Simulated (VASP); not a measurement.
All values below come from PBEsol GGA, VASP's PBE PAW potentials (set 64) (plane waves; VASP).

A VASP calculation is set up with these files.

**INCAR**
```
SYSTEM = ZnF2
PREC = Accurate
ENCUT = 620
EDIFF = 1E-6
NELM = 100
ALGO = Normal
LREAL = .FALSE.
LASPH = .TRUE.
ISMEAR = 0
SIGMA = 0.05
GGA = PS
LMAXMIX = 4
LWAVE = .FALSE.
LCHARG = .FALSE.
IBRION = 2
ISIF = 3
NSW = 40
EDIFFG = -0.02
PSTRESS = 50
```

KPOINTS:
```
Automatic mesh
0
Gamma
5 5 7
0 0 0
```

POSCAR:
```
ZnF2
1.0
  4.6420225525   0.0000000000   0.0000000000
  0.0000000000   4.6420225525   0.0000000000
  0.0000000000   0.0000000000   3.1108713813
Zn F
2 4
Cartesian
  0.0000000000   4.6420225525   0.0000000000
  2.3210112763   2.3210112763   1.5554356906
  1.4047089498   1.4047089498   0.0000000000
  3.7257202260   0.9163023265   1.5554356906
  0.9163023265   3.7257202260   1.5554356906
  3.2373136027   3.2373136027   0.0000000000
```

POTCAR, in this order: Zn F (PBE.64 set). Program: vasp_std.

Output

OSZICAR:
```
       N       E                     dE             d eps       ncg     rms          rms(c)
DAV:   1     0.655940413032E+03    0.65594E+03   -0.30647E+04  1488   0.261E+03
DAV:   2     0.461501993808E+02   -0.60979E+03   -0.58382E+03  1681   0.593E+02
DAV:   3    -0.252013437902E+02   -0.71352E+02   -0.70911E+02  1719   0.209E+02
DAV:   4    -0.268505781935E+02   -0.16492E+01   -0.16476E+01  1726   0.341E+01
DAV:   5    -0.268657643115E+02   -0.15186E-01   -0.15185E-01  1733   0.320E+00    0.150E+01
DAV:   6    -0.246146064683E+02    0.22512E+01   -0.65508E+00  2441   0.448E+01    0.973E+00
DAV:   7    -0.247022964237E+02   -0.87690E-01   -0.19162E+00  1537   0.999E+00    0.573E+00
DAV:   8    -0.247194839714E+02   -0.17188E-01   -0.63891E-01  2332   0.181E+01    0.171E+00
DAV:   9    -0.246662659290E+02    0.53218E-01   -0.18136E-01  2567   0.139E+01    0.280E-01
DAV:  10    -0.246698007797E+02   -0.35349E-02   -0.57131E-02  2238   0.326E+00    0.223E-01
DAV:  11    -0.246693653392E+02    0.43544E-03   -0.56251E-03  2291   0.143E+00    0.796E-02
DAV:  12    -0.246694674451E+02   -0.10211E-03   -0.14722E-03  1565   0.285E-01    0.419E-02
DAV:  13    -0.246694280817E+02    0.39363E-04   -0.11966E-04  2097   0.196E-01    0.793E-03
DAV:  14    -0.246694286489E+02   -0.56712E-06   -0.14674E-05  2040   0.938E-02    0.596E-03
DAV:  15    -0.246694285736E+02    0.75222E-07   -0.65608E-06  1737   0.607E-02
   1 F= -.22577456E+02 E0= -.22577456E+02  d E =-.225775E+02
       N       E                     dE             d eps       ncg     rms          rms(c)
DAV:   1    -0.246757752529E+02   -0.63466E-02   -0.51835E-02  1969   0.296E+00    0.374E-01
DAV:   2    -0.246737673538E+02    0.20079E-02   -0.82611E-03  1736   0.104E+00    0.116E-01
DAV:   3    -0.246736001823E+02    0.16717E-03   -0.23629E-04  1736   0.496E-01    0.628E-02
DAV:   4    -0.246735471249E+02    0.53057E-04   -0.10890E-04  2465   0.183E-01    0.122E-02
DAV:   5    -0.246735472872E+02   -0.16236E-06   -0.23052E-05  1774   0.663E-02    0.345E-03
DAV:   6    -0.246735472625E+02    0.24769E-07   -0.11679E-06   828   0.283E-02
   2 F= -.22577467E+02 E0= -.22577467E+02  d E =-.109935E-04
```

OUTCAR:
```
------------------------ aborting loop because EDIFF is reached ----------------------------------------
  FORCE on cell =-STRESS in cart. coord.  units (eV):
  Direction    XX          YY          ZZ          XY          YZ          ZX
  --------------------------------------------------------------------------------------
  Total        2.0050454      2.0050454      2.0418330      0.0000000      0.0000000      0.0000000
  in kB       47.8284524     47.8284524     48.7059857      0.0000000      0.0000000      0.0000000
  external PRESSURE =      -1.8790365 kB  Pullay stress =      50.0000000 kB
  volume of cell :       67.17
      direct lattice vectors                 reciprocal lattice vectors
     4.644144874 -0.000000000  0.000000000     0.215324893  0.000000000  0.000000000
    -0.000000000  4.644144874  0.000000000     0.000000000  0.215324893  0.000000000
     0.000000000  0.000000000  3.114131539     0.000000000  0.000000000  0.321116815
 POSITION                                       TOTAL-FORCE (eV/Angst)
 -----------------------------------------------------------------------------------
     -0.00000      0.00000      3.11413         0.000000      0.000000     -0.000000
      2.32207      2.32207      1.55707         0.000000      0.000000     -0.000000
      1.40581      1.40581      0.00000         0.007900      0.007900     -0.000000
      3.72789      0.91626      1.55707         0.007900     -0.007900      0.000000
      0.91626      3.72789      1.55707        -0.007900      0.007900     -0.000000
      3.23833      3.23833      3.11413        -0.007900     -0.007900      0.000000
 -----------------------------------------------------------------------------------
    total drift:                               -0.000000     -0.000000     -0.000000
  FREE ENERGIE OF THE ION-ELECTRON SYSTEM (eV)
  ---------------------------------------------------
  free  energy   TOTEN  =       -24.6735472625 eV

  energy  without entropy=      -24.6735472625  energy(sigma->0) =      -24.67354726
  enthalpy is  TOTEN    =       -22.5774670745 eV   P V=        2.0960801880

 reached required accuracy - stopping structural energy minimisation
```
(Selected blocks of OUTCAR.)

CONTCAR:
```
ZnF2
   1.00000000000000
     4.6441448742052227   -0.0000000000000000    0.0000000000000000
    -0.0000000000000000    4.6441448742052227    0.0000000000000000
     0.0000000000000000    0.0000000000000000    3.1141315388000614
  Zn              F
     2     4
Direct
     0.0000000000000000    0.0000000000000000    1.0000000000000000
     0.5000000000000000    0.5000000000000000    0.5000000000000000
     0.3027066119166850    0.3027066119166850    0.0000000000000000
     0.8027066119166850    0.1972933880833150    0.5000000000000000
     0.1972933880833150    0.8027066119166850    0.5000000000000000
     0.6972933880833150    0.6972933880833150    1.0000000000000000
```

The compound is ZnF2 in the rutile structure. This run relaxes it under an external pressure of 5 GPa. Symmetry was kept, so distortions that lower it aren't found.
